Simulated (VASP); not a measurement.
# AgF in VASP: settings compared, part 2 of 2

VASP 6.6.1.

## 4. Single point, r2SCAN (strain along [111] +5.7%)

POSCAR reads:

```
AgF
1.0
    0.1012623385      2.7754438120      2.7754438120
    2.7754438120      0.1012623385      2.7754438120
    2.7754438120      2.7754438120      0.1012623385
Ag F
1 1
Direct
    0.0066787848      0.0066787848      0.0066787848
    0.2433212152      0.2433212152      0.2433212152
```

INCAR.step1 reads:

```
ALGO = Normal ; EDIFF = 1E-5
ENCUT = 660 ; GGA = PE
GGA_COMPAT = F ; ISMEAR = 0
LASPH = T ; LCHARG = F
LREAL = F ; LWAVE = T
NBANDS = 16 ; NELM = 120
PREC = Accurate ; SIGMA = 0.01
```

INCAR.step2 reads:

```
ALGO = Normal ; EDIFF = 1E-6
ENCUT = 660 ; GGA_COMPAT = F
ISIF = 2 ; ISMEAR = 0
ISTART = 1 ; LASPH = T
LCHARG = T ; LELF = T
LMIXTAU = T ; LREAL = F
LVHAR = T ; LWAVE = F
METAGGA = R2SCAN ; NBANDS = 16
NELM = 120 ; PREC = Accurate
SIGMA = 0.01
```

KPOINTS reads:

```
k-points
0
Gamma
  8 8 8
```

Potentials or basis: VASP PAW PBE potentials, release 64 (Ag, F).

Launch:

```
$ cat potpaw_PBE.64/Ag/POTCAR potpaw_PBE.64/F/POTCAR > POTCAR
$ cp INCAR.step1 INCAR
$ mpirun -np 1 vasp_std > vasp.out
$ cp INCAR.step2 INCAR
$ mpirun -np 1 vasp_std > vasp.out
```

OUTCAR:

```text
EDIFF = 1E-6
   ENCUT = 660
   ISIF = 2
   ISMEAR = 0
   ISTART = 1
   LASPH = T
   LREAL = F
   METAGGA = R2SCAN
   NELM = 120
   PREC = Accurate

 ion  position               nearest neighbor table
   1  0.007  0.007  0.007-   2 2.32   2 2.38   2 2.38   2 2.38
   2  0.243  0.243  0.243-   1 2.32   1 2.38   1 2.38   1 2.38

  LATTYP: Found a trigonal (rhomboedric) cell.
 ALAT       =     3.9263762897
 COS(alpha) =     0.5361282608

  Lattice vectors:

 A1 = (   0.1012623385,   2.7754438120,   2.7754438120)
 A2 = (   2.7754438120,   0.1012623385,   2.7754438120)
 A3 = (   2.7754438120,   2.7754438120,   0.1012623385)

Analysis of symmetry for initial positions (statically):
=====================================================================
 Subroutine PRICEL returns:
 Original cell was already a primitive cell.

 Routine SETGRP: Setting up the symmetry group for a
 trigonal (rhombohedral) supercell.

 Subroutine GETGRP returns: Found  6 space group operations
 (whereof  6 operations were pure point group operations)
 out of a pool of 12 trial point group operations.

The static configuration has the point symmetry C_3v.

Analysis of symmetry for dynamics (positions and initial velocities):
=====================================================================
 Subroutine PRICEL returns:
 Original cell was already a primitive cell.

 Routine SETGRP: Setting up the symmetry group for a
 trigonal (rhombohedral) supercell.

 Subroutine GETGRP returns: Found  6 space group operations
 (whereof  6 operations were pure point group operations)
 out of a pool of 12 trial point group operations.

The dynamic configuration has the point symmetry C_3v.

 Subroutine INISYM returns: Found  6 space group operations
 (whereof  6 operations are pure point group operations),
 and found     1 'primitive' translations

----------------------------------------------------------------------------------------

                                     Primitive cell

  volume of cell :      40.4199

  direct lattice vectors                    reciprocal lattice vectors
     0.101262338  2.775443812  2.775443812    -0.190322858  0.183623342  0.183623342
     2.775443812  0.101262338  2.775443812     0.183623342 -0.190322858  0.183623342
     2.775443812  2.775443812  0.101262338     0.183623342  0.183623342 -0.190322858

  length of vectors
     3.926376290  3.926376290  3.926376290     0.321959398  0.321959398  0.321959398

  position of ions in fractional coordinates (direct lattice)
     0.006678785  0.006678785  0.006678785
     0.243321215  0.243321215  0.243321215

  ion indices of the primitive-cell ions
   primitive index   ion index
                 1           1
                 2           2

----------------------------------------------------------------------------------------

 KPOINTS: k-points

Automatic generation of k-mesh.
 Grid dimensions read from file:
 generate k-points for:    8    8    8

 Generating k-lattice:

  Cartesian coordinates                     Fractional coordinates (reciprocal lattice)
    -0.023790357  0.022952918  0.022952918     0.125000000  0.000000000 -0.000000000
     0.022952918 -0.023790357  0.022952918     0.000000000  0.125000000 -0.000000000
     0.022952918  0.022952918 -0.023790357     0.000000000  0.000000000  0.125000000

  Length of vectors
     0.040244925  0.040244925  0.040244925

  Shift w.r.t. Gamma in fractional coordinates (k-lattice)
     0.000000000  0.000000000  0.000000000

 Subroutine IBZKPT returns following result:
 ===========================================

 Found     65 irreducible k-points:

 Following reciprocal coordinates:
            Coordinates               Weight
  0.000000  0.000000  0.000000      1.000000
  0.125000  0.000000  0.000000      6.000000
  0.250000  0.000000  0.000000      6.000000
  0.375000  0.000000  0.000000      6.000000
  0.500000  0.000000  0.000000      3.000000
  0.125000  0.125000 -0.000000      6.000000
[... 16 lines left out ...]
  0.250000  0.125000  0.125000      6.000000
  0.375000  0.125000  0.125000      6.000000
 [... further k-points ...]
   k-points           NKPTS =     65   k-points in BZ     NKDIM =     65   number of bands    NBANDS=     16
   number of dos      NEDOS =    301   number of ions     NIONS =      2
   total plane-waves  NPLWV =  46656
   dimension x,y,z NGX =    36 NGY =   36 NGZ =   36
   dimension x,y,z NGXF=    72 NGYF=   72 NGZF=   72
   ions per type =               1   1
   NGX,Y,Z   is equivalent  to a cutoff of  15.24, 15.24, 15.24 a.u.
   NGXF,Y,Z  is equivalent  to a cutoff of  30.49, 30.49, 30.49 a.u.
 SYSTEM =  unknown system
   PREC   = accura    normal or accurate (medium, high low for compatibility)
   ISTART =      1    job   : 0-new  1-cont  2-samecut
   ICHARG =      0    charge: 1-file 2-atom 10-const
   ISPIN  =      1    spin polarized calculation?
   LNONCOLLINEAR =      F non collinear calculations
   LSORBIT =      F    spin-orbit coupling
   LASPH  =      T    aspherical Exc in radial PAW
   ENCUT  =  660.0 eV  48.51 Ry    6.96 a.u.   8.22  8.22  8.22*2*pi/ulx,y,z
   NELM   =    120;   NELMIN=  2; NELMDL=  0     # of ELM steps
   EDIFF  = 0.1E-05   stopping-criterion for ELM
   LREAL  =      F    real-space projection
   EDIFFG = 0.1E-04   stopping-criterion for IOM
   NSW    =      0    number of steps for IOM
   IBRION =     -1    ionic relax: 0-MD 1-quasi-New 2-CG
   NFREE  =      0    steps in history (QN), initial steepest desc. (CG)
   ISIF   =      2    stress and relaxation
   ISYM   =      2    0-nonsym 1-usesym 2-fastsym
   POTIM  = 0.5000    time-step for ionic-motion
   TEBEG  =    0.0;   TEEND  =   0.0 temperature during run
   PSTRESS=    0.0 pullay stress
   NELECT =      18.0000    total number of electrons
   NUPDOWN=      -1.0000    fix difference up-down
   EMIN   =  10.00;   EMAX   =-10.00  energy-range for DOS
   EFERMI =   0.00;   METHOD = LEGACY
   ISMEAR =     0;   SIGMA  =   0.01  broadening in eV -4-tet -1-fermi 0-gaus
   EFERMI_NEDOS =   21; number of points for ismear=-14 and -15
   IALGO  =     38    algorithm
   IMIX   =      4    mixing-type and parameters
     AMIX     =   0.40;   BMIX     =  1.00
     AMIX_MAG =   1.60;   BMIX_MAG =  1.00
  volume/ion in A,a.u.               =      20.21       136.38
  Fermi-wavevector in a.u.,A,eV,Ry     =   1.250165  2.362468 21.264702  1.562911
  Thomas-Fermi vector in A             =   2.384171
   LORBIT       =      0    0 simple, 1 ext, 2 COOP (PROOUT), +10 PAW based schemes
   METAGGA = R2SCAN    functional components
   LHFCALC =     F    Hartree Fock is set to
   AEXX    =    0.0000 exact exchange contribution
   IVDW    =     0    specifies the selected vdW correction
   LEPSILON=     F    determine dielectric tensor
   LRPA    =     F    only Hartree local field effects (RPA)
 non-spin polarized calculation
 Gauss-broadening in eV      SIGMA  =   0.01
  energy-cutoff  :      660.00
  volume of cell :       40.42
 maximum number of plane-waves:      1578
 NGX is ok and might be reduce to    36
   NGX = 17   NGY = 17   NGZ = 17

 number of electron      18.0000002 magnetization

 Free energy of the ion-electron system (eV)
  ---------------------------------------------------
  ext. energy  EPLUGINS =         0.00000000
  ---------------------------------------------------
  free energy    TOTEN  =       -26.43828934 eV

  energy without entropy =      -26.43828934  energy(sigma->0) =      -26.43828934

 E-fermi :   0.5540     XC(G=0):  -9.3110

 val. band max:        0.3943637331   @ k =   0.0000   0.0000   0.0000
 cond. band min:       0.9178589070   @ k =   0.0000   0.0000   0.0000
 fundamental gap:      0.5234951740
 Fermi energy:         0.5539870996

 k-point     1 :       0.0000    0.0000    0.0000
  band No.  band energies     occupation
      1     -22.5074      2.00000
      2      -3.8613      2.00000
      3      -3.6064      2.00000
      4      -3.6064      2.00000
      5      -0.8919      2.00000
      6      -0.8919      2.00000
[... 8 lines left out ...]
     15      18.0622      0.00000
     16      18.5360      0.00000
[... 419 lines left out ...]
 k-point    24 :       0.3750    0.1250    0.1250
  band No.  band energies     occupation
      1     -22.4746      2.00000
      2      -3.8039      2.00000
      3      -3.5317      2.00000
      4      -3.5196      2.00000
      5      -0.9056      2.00000
      6      -0.8698      2.00000
[... 8 lines left out ...]
     15      17.5927      0.00000
     16      18.5898      0.00000

 [... further k-points ...]
[... 5 lines left out ...]
  --------------------------------------------------------------------------------------
  -------------------------------------------------------------------------------------
  Total       -0.7112348     -0.7112348     -0.7112348      0.0253667      0.0253667      0.0253667
  in kB      -28.1921452    -28.1921452    -28.1921452      1.0054940      1.0054940      1.0054940
  external PRESSURE =     -28.1921452 kB  Pullay stress =       0.0000000 kB

 VOLUME and BASIS-vectors are now :
 -----------------------------------------------------------------------------
  energy-cutoff  :      660.00
  volume of cell :       40.42
      direct lattice vectors                 reciprocal lattice vectors
     0.101262338  2.775443812  2.775443812    -0.190322858  0.183623342  0.183623342
     2.775443812  0.101262338  2.775443812     0.183623342 -0.190322858  0.183623342
     2.775443812  2.775443812  0.101262338     0.183623342  0.183623342 -0.190322858

 POSITION                                       TOTAL-FORCE (eV/Angst)
 -----------------------------------------------------------------------------------
      0.03775      0.03775      0.03775         0.002513      0.002513      0.002513
      1.37529      1.37529      1.37529        -0.002513     -0.002513     -0.002513
 -----------------------------------------------------------------------------------
    total drift:                               -0.000150     -0.000150     -0.000150

  FREE ENERGIE OF THE ION-ELECTRON SYSTEM (eV)
  ---------------------------------------------------
  free  energy   TOTEN  =       -26.4382893415 eV

  energy  without entropy=      -26.4382893415  energy(sigma->0) =      -26.43828934
```

OUTCAR.step1:

```text
EDIFF = 1E-5
   ENCUT = 660
   GGA = PE
   ISMEAR = 0
   LASPH = T
[... 678 lines left out ...]
 -----------------------------------------------------------------------------------
      0.03775      0.03775      0.03775         0.012543      0.012543      0.012543
      1.37529      1.37529      1.37529        -0.012543     -0.012543     -0.012543
 -----------------------------------------------------------------------------------
    total drift:                               -0.000053     -0.000053     -0.000053

  FREE ENERGIE OF THE ION-ELECTRON SYSTEM (eV)
  ---------------------------------------------------
  free  energy   TOTEN  =        -6.3055162191 eV

  energy  without entropy=       -6.3055162191  energy(sigma->0) =       -6.30551622
```

OSZICAR.step1:

```text
N       E                     dE             d eps       ncg     rms          rms(c)
DAV:   1     0.116165726941E+03    0.11617E+03   -0.10529E+04  2080   0.125E+03
DAV:   2    -0.373909872285E+01   -0.11990E+03   -0.10994E+03  2360   0.271E+02
DAV:   3    -0.725954157548E+01   -0.35204E+01   -0.35125E+01  2544   0.483E+01
DAV:   4    -0.727533116924E+01   -0.15790E-01   -0.15789E-01  2584   0.339E+00
DAV:   5    -0.727545490110E+01   -0.12373E-03   -0.12373E-03  2648   0.309E-01    0.630E+00
DAV:   6    -0.635949903001E+01    0.91596E+00   -0.25297E+00  2536   0.174E+01    0.380E+00
DAV:   7    -0.631954135923E+01    0.39958E-01   -0.17728E-01  2120   0.527E+00    0.230E+00
DAV:   8    -0.630675424106E+01    0.12787E-01   -0.78946E-02  2176   0.267E+00    0.605E-01
DAV:   9    -0.630504274021E+01    0.17115E-02   -0.49620E-03  2584   0.623E-01    0.914E-02
DAV:  10    -0.630553125637E+01   -0.48852E-03   -0.37092E-04  2280   0.193E-01    0.631E-02
DAV:  11    -0.630551489873E+01    0.16358E-04   -0.27441E-05  2744   0.602E-02    0.152E-02
DAV:  12    -0.630551621912E+01   -0.13204E-05   -0.85678E-06  1816   0.260E-02
   1 F= -.63055162E+01 E0= -.63055162E+01  d E =-.472399E-20
```

It took 5.4 min on 1 thread of Intel Xeon 8259CL, shared host; peak memory 0.25 GiB.

What came out:

- Free energy: -26.4383 eV
- Pressure: -2.8 GPa
- Largest force: 0.004 eV/Å
- Band gap on the k mesh: 0.52 eV

Forces in eV/Å, atoms in the order of the input:
```
Ag   0.003  0.003  0.003
F   -0.003 -0.003 -0.003
```

Caveat: the cell differs from its parent crystal (strain along [111] +5.7%); the PAW data sets were made with another functional, which shifts forces and pressure a little.

## 5. The runs side by side

| level | cell | cutoff (eV) | smearing | gap on the mesh (eV) | pressure (GPa) |
| --- | --- | --- | --- | --- | --- |
| PBE | a = 3.926 Å, angles 57.6°, 2 atoms, strain along [111] +5.7% | 600 | fermi-dirac 0.02 eV | 0.28 | -0.2 |
| r2SCAN | a = 3.730, b = 3.730, c = 3.678 Å, angles 60.5, 60.5, 59.1°, 2 atoms, biaxial xy strain -2.8% | 660 | fermi-dirac 0.02 eV | 0.15 | 3.1 |
| r2SCAN | a = 3.926 Å, angles 57.6°, 2 atoms, strain along [111] +5.7% | 660 | gaussian 0.01 eV | 0.52 | -2.8 |

Alike in all rows: task single point; potentials or basis VASP PAW PBE potentials, release 64 (Ag, F); no spin polarisation; k mesh 8 × 8 × 8.

Caveats: the PAW data sets were made with another functional, which shifts forces and pressure a little (at least some runs); the cell stands under pressure (at least some runs).

Absolute energies hang on the potentials; compare differences alone.
